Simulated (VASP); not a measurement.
Zn (space group P6_3/mmc): the measured cell of entry 9012435 of the Crystallography Open Database is

Space group P6₃/mmc (No. 194); a = b = 2.6594 Å, c = 4.9368 Å, α = β = 90.00°, γ = 120.00°

```tsv
atom	site	symmetry	x	y	z
Zn	2c	-6m2	0.3333	0.6667	0.2500
```

Calculation: r2SCAN+rVV10, VASP's PBE PAW potentials (set 64) (plane waves; VASP). Run with 400 eV cut-off, 18×18×9 Γ-centred mesh, tetrahedra with Blöchl corrections, potentials Zn.

The calculation is for a static lattice at zero pressure; the measurement, at 298 K, holds thermal and zero-point expansion. The entry's lengths look like old kX units filed as Å. If so, the true measured cell is slightly larger than printed, and the computed one falls short of it by slightly more than the table shows.

Problem. How far does the relaxed conventional cell lie from the measured one?

Solution. 
```tsv
	measured	computed	difference
a (Å)	2.659	2.639	-0.8 %
c (Å)	4.937	4.631	-6.2 %
V (Å³/atom)	15.12	13.97	-7.6 %
```

The structure comes from a measured Zn entry (P6_3/mmc) of the Crystallography Open Database, taken at 298 K. It was relaxed first, which changed the volume by -8 %. Symmetry was kept, so distortions that lower it aren't found.
